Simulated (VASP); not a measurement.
# LiTaBr4 (P6/mmm) in VASP: relaxation of cell and atoms with PBE

Aim: the relaxation of cell and atoms of LiTaBr4 with PBE.

Everything below comes from runs of VASP 6.6.1. Logs are shortened: lines on timing, memory, paths and dates and some standing lists are left out, and cuts for length are marked.

## (1) The cell of the first run

It takes space group P6/mmm (No. 191, hexagonal). Conventional cell: a = 4.238 Å, b = 4.238 Å, c = 8.783 Å, α = 90.00°, β = 90.00°, γ = 120.00°. Li (site symmetry 6/mmm) has 12 Br at 3.21 Å as nearest neighbours. Ta (site symmetry 6/mmm) is surrounded by 12 Br at 3.37 Å. Br (site symmetry 3m) has 3 Br at 2.45 Å as nearest neighbours.

The cell was built by a generator and needn't be a form met in nature.

## (2) Relaxation of cell and atoms, PBE (species swapped into the TaVB4 type (P6/mmm, No. 191))

File INCAR:

```
  PREC = Accurate
  ENCUT = 600
  EDIFF = 1E-7
  ISMEAR = 0
  SIGMA = 0.1
  LREAL = False
  LASPH = True
  NELM = 100
  ALGO = Normal
  ISIF = 3
  LWAVE = False
  LCHARG = False
  GGA = PE
  IBRION = 2
  NSW = 90
  EDIFFG = -0.04
```

File KPOINTS:

```
Automatic mesh
0
Gamma
  6 6 2
```

File POSCAR:

```
LiTaBr4
1.0
    4.2384045700      0.0000000000      0.0000000000
   -2.1192022800      3.6705660300      0.0000000000
    0.0000000000      0.0000000000      8.7829358100
Li Ta Br
1 1 4
Direct
    0.0000000000      0.0000000000      0.5000000000
    0.0000000000      0.0000000000      0.0000000000
    0.3333333300      0.6666666700      0.7366909400
    0.3333333300      0.6666666700      0.2633090600
    0.6666666700      0.3333333300      0.7366909400
    0.6666666700      0.3333333300      0.2633090600
```

Potentials or basis: VASP PAW PBE potentials, release 64 (Li_sv, Ta_pv, Br).

Run with:

```
$ cat potpaw_PBE.64/Li_sv/POTCAR potpaw_PBE.64/Ta_pv/POTCAR potpaw_PBE.64/Br/POTCAR > POTCAR
$ mpirun -np 1 vasp_std > vasp.out
```

OUTCAR:

```text
PREC = Accurate
   ENCUT = 600
   EDIFF = 1E-7
   ISMEAR = 0
   LREAL = False
   LASPH = True
   NELM = 100
   ISIF = 3
   GGA = PE
   IBRION = 2
   NSW = 90
   EDIFFG = -0.04

 ion  position               nearest neighbor table
   1  0.000  0.000  0.500-
   2  0.000  0.000  0.000-
   3  0.333  0.667  0.737-   5 2.45   5 2.45   5 2.45
   4  0.333  0.667  0.263-   6 2.45   6 2.45   6 2.45
   5  0.667  0.333  0.737-   3 2.45   3 2.45   3 2.45
   6  0.667  0.333  0.263-   4 2.45   4 2.45   4 2.45

  LATTYP: Found a hexagonal cell.
 ALAT       =     4.2384045700
 C/A-ratio  =     2.0722268639

  Lattice vectors:

 A1 = (   4.2384045700,   0.0000000000,   0.0000000000)
 A2 = (  -2.1192022800,   3.6705660300,   0.0000000000)
 A3 = (   0.0000000000,   0.0000000000,   8.7829358100)

Analysis of symmetry for initial positions (statically):
=====================================================================
 Subroutine PRICEL returns:
 Original cell was already a primitive cell.

 Routine SETGRP: Setting up the symmetry group for a
 hexagonal supercell.

 Subroutine GETGRP returns: Found 24 space group operations
 (whereof 24 operations were pure point group operations)
 out of a pool of 24 trial point group operations.

The static configuration has the point symmetry D_6h.

Analysis of symmetry for dynamics (positions and initial velocities):
=====================================================================
 Subroutine PRICEL returns:
 Original cell was already a primitive cell.

 Routine SETGRP: Setting up the symmetry group for a
 hexagonal supercell.

 Subroutine GETGRP returns: Found 24 space group operations
 (whereof 24 operations were pure point group operations)
 out of a pool of 24 trial point group operations.

The dynamic configuration has the point symmetry D_6h.

 Subroutine INISYM returns: Found 24 space group operations
 (whereof 24 operations are pure point group operations),
 and found     1 'primitive' translations

----------------------------------------------------------------------------------------

                                     Primitive cell

  volume of cell :     136.6392

  direct lattice vectors                    reciprocal lattice vectors
     4.238404570  0.000000000  0.000000000     0.235937835  0.136218772  0.000000000
    -2.119202280  3.670566030  0.000000000     0.000000000  0.272437546  0.000000000
[... 86 lines left out ...]
   IBRION =      2    ionic relax: 0-MD 1-quasi-New 2-CG
   NFREE  =      1    steps in history (QN), initial steepest desc. (CG)
   ISIF   =      3    stress and relaxation
   ISYM   =      2    0-nonsym 1-usesym 2-fastsym
   POTIM  = 0.5000    time-step for ionic-motion
   TEBEG  =    0.0;   TEEND  =   0.0 temperature during run
   PSTRESS=    0.0 pullay stress
   NELECT =      42.0000    total number of electrons
   NUPDOWN=      -1.0000    fix difference up-down
   EMIN   =  10.00;   EMAX   =-10.00  energy-range for DOS
   EFERMI =   0.00;   METHOD = LEGACY
   ISMEAR =     0;   SIGMA  =   0.10  broadening in eV -4-tet -1-fermi 0-gaus
   EFERMI_NEDOS =   21; number of points for ismear=-14 and -15
   IALGO  =     38    algorithm
   IMIX   =      4    mixing-type and parameters
     AMIX     =   0.40;   BMIX     =  1.00
     AMIX_MAG =   1.60;   BMIX_MAG =  1.00
  volume/ion in A,a.u.               =      22.77       153.68
  Fermi-wavevector in a.u.,A,eV,Ry     =   1.104840  2.087846 16.608255  1.220672
  Thomas-Fermi vector in A             =   2.241319
   LORBIT       =      0    0 simple, 1 ext, 2 COOP (PROOUT), +10 PAW based schemes
   GGA     = PE    functional components
   LHFCALC =     F    Hartree Fock is set to
   AEXX    =    0.0000 exact exchange contribution
   IVDW    =     0    specifies the selected vdW correction
   LEPSILON=     F    determine dielectric tensor
   LRPA    =     F    only Hartree local field effects (RPA)
 conjugate gradient relaxation of ions
 non-spin polarized calculation
 Gauss-broadening in eV      SIGMA  =   0.10
  energy-cutoff  :      600.00
  volume of cell :      136.64
 maximum number of plane-waves:      4637
 NGX is ok and might be reduce to    36
   NGX = 17   NGY = 17   NGZ = 35

--------------------------------------- Ionic step        1  -------------------------------------------

 number of electron      41.9999997 magnetization

 Free energy of the ion-electron system (eV)
  ---------------------------------------------------
  ext. energy  EPLUGINS =         0.00000000
  ---------------------------------------------------
  free energy    TOTEN  =       -10.26219708 eV

  energy without entropy =      -10.21793056  energy(sigma->0) =      -10.24006382

------------------------ aborting loop because EDIFF is reached ----------------------------------------

  FORCE on cell =-STRESS in cart. coord.  units (eV):
  Direction    XX          YY          ZZ          XY          YZ          ZX
  --------------------------------------------------------------------------------------
  -------------------------------------------------------------------------------------
  Total       26.0145874     26.0145874     -4.5625718      0.0000000      0.0000000     -0.0000000
  in kB      305.0368908    305.0368909    -53.4989344      0.0000004      0.0000000     -0.0000000
  external PRESSURE =     185.5249491 kB  Pullay stress =       0.0000000 kB
[... 101 lines left out ...]
  FREE ENERGIE OF THE ION-ELECTRON SYSTEM (eV)
  ---------------------------------------------------
  free  energy   TOTEN  =       -14.9278097915 eV

  energy  without entropy=      -14.8401890723  energy(sigma->0) =      -14.88399943

[... ionic steps 4 to 15 ...]

--------------------------------------- Ionic step       16  -------------------------------------------

 number of electron      41.9999994 magnetization

------------------------ aborting loop because EDIFF is reached ----------------------------------------
[... 75 lines left out ...]
--------------------------------------- Ionic step       18  -------------------------------------------

 number of electron      41.9999992 magnetization

 Free energy of the ion-electron system (eV)
  ---------------------------------------------------
  ext. energy  EPLUGINS =         0.00000000
  ---------------------------------------------------
  free energy    TOTEN  =       -17.67871342 eV

  energy without entropy =      -17.66951997  energy(sigma->0) =      -17.67411669

 E-fermi :   3.4558     XC(G=0):  -9.1832

 val. band max:        3.4195612695   @ k =   0.3333   0.3333   0.5000
 cond. band min:       3.4989920088   @ k =   0.3333   0.3333   0.0000
 fundamental gap:      0.0794307393
 Fermi energy:         3.4558150376

 k-point     1 :       0.0000    0.0000    0.0000
  band No.  band energies     occupation
      1     -44.2419      2.00000
      2     -33.1113      2.00000
      3     -33.1113      2.00000
      4     -32.4401      2.00000
      5     -13.3556      2.00000
      6     -12.6714      2.00000
[... 414 lines left out ...]
  FREE ENERGIE OF THE ION-ELECTRON SYSTEM (eV)
  ---------------------------------------------------
  free  energy   TOTEN  =       -17.6787134185 eV

  energy  without entropy=      -17.6695199689  energy(sigma->0) =      -17.67411669

 reached required accuracy - stopping structural energy minimisation
```

It took 20 min on 1 thread of Intel Xeon Platinum 8259CL at 2.50GHz (Skylake/Cascade Lake), shared host; peak memory 0.34 GiB.

What came out:

```
Free energy                            : -17.6787 eV
Relaxed volume                         : 24.64 Å³/atom
Relaxed cell                           : a = 5.009 Å, b = 5.009 Å, c = 6.803 Å, α = 90.00°, β = 90.00°, γ = 120.00°
Space group after relaxing (to 0.05 Å) : P6/mmm (No. 191)
Energy gained by relaxing              : 1236.1 meV/atom
Ionic steps                            : 18
Pressure after relaxing                : 0.0 GPa
Largest force after relaxing           : 0.020 eV/Å
Band gap on the k mesh                 : none (metal or under the smearing width)
```

Forces on the atoms (eV/Å):
```
Li   0.000  0.000  0.000
Ta   0.000  0.000  0.000
Br   0.000  0.000  0.020
Br   0.000  0.000 -0.020
Br   0.000  0.000  0.020
Br   0.000  0.000 -0.020
```

Step by step:
```csv
step,energy change (eV),largest force (eV/Å),pressure (GPa),volume (Å³)
1,0.0000,0.1498,18.55,136.64
2,-4.6414,0.8378,-2.70,192.45
3,-4.6656,0.8461,-3.13,195.84
4,-4.6635,0.8513,-3.83,202.69
5,-4.6719,0.8491,-3.37,197.97
6,-5.7414,1.0878,-4.43,184.62
7,-5.6863,0.7101,2.98,139.68
8,-6.4980,0.7810,-3.40,158.90
9,-6.5168,1.0133,-4.24,164.69
10,-7.0248,0.1525,2.06,137.57
11,-7.0458,0.3575,0.64,141.38
12,-7.3342,0.4059,1.19,140.94
13,-7.3363,0.4145,1.26,140.89
14,-7.3358,0.4316,1.41,140.80
15,-7.3369,0.4221,1.33,140.85
16,-7.3996,0.2144,0.06,146.01
17,-7.4080,0.1145,-0.50,148.75
18,-7.4165,0.0202,0.01,147.81
```

Final structure:
```
Li Ta Br
1.0
     5.00893    0.00000    0.00000
    -2.50446    4.33786    0.00000
     0.00000    0.00000    6.80277
Li Ta Br
1 1 4
Direct
  0.00000 0.00000 0.50000
  0.00000 0.00000 0.00000
  0.33333 0.66667 0.77405
  0.33333 0.66667 0.22595
  0.66667 0.33333 0.77405
  0.66667 0.33333 0.22595
```

Caveat: the cutoff is under 1.25 times the usual one of these potentials, so pressure, stress and relaxed cells hold a basis-set (Pulay) error. The run has no spin-orbit coupling, so splittings on Ta are missing.
